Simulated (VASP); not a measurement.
Output of a VASP run:

OSZICAR:
```
       N       E                     dE             d eps       ncg     rms          rms(c)
DAV:   1     0.505626202183E+03    0.50563E+03   -0.30858E+04  2448   0.112E+03
DAV:   2    -0.388434308738E+02   -0.54447E+03   -0.53067E+03  2296   0.377E+02
DAV:   3    -0.659922455045E+02   -0.27149E+02   -0.26498E+02  2492   0.762E+01
DAV:   4    -0.665726721476E+02   -0.58043E+00   -0.57861E+00  2480   0.102E+01
DAV:   5    -0.665848461321E+02   -0.12174E-01   -0.12165E-01  2705   0.145E+00    0.283E+01
DAV:   6    -0.641467151729E+02    0.24381E+01   -0.22892E+01  2343   0.264E+01    0.669E+00
DAV:   7    -0.636480274826E+02    0.49869E+00   -0.35731E+00  2318   0.101E+01    0.659E+00
DAV:   8    -0.635372900360E+02    0.11074E+00   -0.43872E-01  2244   0.356E+00    0.781E-01
DAV:   9    -0.635359136739E+02    0.13764E-02   -0.18683E-02  2581   0.641E-01    0.483E-01
DAV:  10    -0.635353652915E+02    0.54838E-03   -0.26954E-03  2359   0.333E-01    0.115E-01
DAV:  11    -0.635353403160E+02    0.24975E-04   -0.27455E-04  2387   0.878E-02    0.508E-02
DAV:  12    -0.635353377774E+02    0.25386E-05   -0.18419E-05  2362   0.231E-02    0.105E-02
DAV:  13    -0.635353348979E+02    0.28796E-05   -0.23220E-06  1467   0.881E-03    0.408E-03
DAV:  14    -0.635353344712E+02    0.42667E-06   -0.28319E-07  1200   0.275E-03
   1 F= -.63535334E+02 E0= -.63535269E+02  d E =-.131439E-03
```

File OUTCAR:
```
------------------------ aborting loop because EDIFF is reached ----------------------------------------
  FORCE on cell =-STRESS in cart. coord.  units (eV):
  Direction    XX          YY          ZZ          XY          YZ          ZX
  --------------------------------------------------------------------------------------
  Total       -6.3728418     -6.3728418     -6.3728418      0.0000000      0.0000000      0.0000000
  in kB      -92.4097919    -92.4097919    -92.4097919      0.0000000      0.0000000      0.0000000
  external PRESSURE =     -92.4097919 kB  Pullay stress =       0.0000000 kB
  volume of cell :      110.49
      direct lattice vectors                 reciprocal lattice vectors
     4.798534000  0.000000000  0.000000000     0.208396981  0.000000000  0.000000000
     0.000000000  4.798534000  0.000000000     0.000000000  0.208396981  0.000000000
     0.000000000  0.000000000  4.798534000     0.000000000  0.000000000  0.208396981
 POSITION                                       TOTAL-FORCE (eV/Angst)
 -----------------------------------------------------------------------------------
      0.77938      1.61989      3.17864         0.069979     -0.069979      0.069979
      1.61989      3.17864      0.77938        -0.069979      0.069979      0.069979
      3.17864      0.77938      1.61989         0.069979      0.069979     -0.069979
      4.01916      4.01916      4.01916        -0.069979     -0.069979     -0.069979
      4.17756      3.02025      1.77829         0.142566     -0.142566      0.142566
      3.02025      1.77829      4.17756        -0.142566      0.142566      0.142566
      1.77829      4.17756      3.02025         0.142566      0.142566     -0.142566
      0.62098      0.62098      0.62098        -0.142566     -0.142566     -0.142566
 -----------------------------------------------------------------------------------
    total drift:                                0.000002      0.000002      0.000000
  FREE ENERGIE OF THE ION-ELECTRON SYSTEM (eV)
  ---------------------------------------------------
  free  energy   TOTEN  =       -63.5353344712 eV

  energy  without entropy=      -63.5352030326  energy(sigma->0) =      -63.53526875
```
(Selected blocks of OUTCAR.)

**POSCAR**
```
SiRu
1
    4.7985340000     0.0000000000     0.0000000000
    0.0000000000     4.7985340000     0.0000000000
    0.0000000000     0.0000000000     4.7985340000
Si Ru
4 4
Direct
  0.1624200000   0.3375800000   0.6624200000
  0.3375800000   0.6624200000   0.1624200000
  0.6624200000   0.1624200000   0.3375800000
  0.8375800000   0.8375800000   0.8375800000
  0.8705900000   0.6294100000   0.3705900000
  0.6294100000   0.3705900000   0.8705900000
  0.3705900000   0.8705900000   0.6294100000
  0.1294100000   0.1294100000   0.1294100000
```

Problem. Reconstruct the remaining input files.

Solution. Several could match; the one computed here: the input of the run itself, PBE GGA, plane waves, VASP's PBE PAW potentials (set 64).

### INCAR
```
SYSTEM = SiRu
PREC = Accurate; ENCUT = 300; LREAL = .False.
LASPH = .True.
EDIFF = 1E-6; NELM = 100; ALGO = Normal
LMAXMIX = 4
ISMEAR = -1; SIGMA = 0.02
GGA = PE
ISIF = 2
LWAVE = .False.; LCHARG = .False.
```

KPOINTS:
```
Automatic mesh
0
Gamma
6 6 6
0 0 0
```

POTCAR, in this order: Si Ru_pv (PBE.64 set). Program: vasp_std.

At this cut-off the stress carries a Pulay error, which pulls relaxed volumes low.

The structure comes from a computed database's SiRu entry; how it stands against other phases isn't given here. The cell was not relaxed at this level.
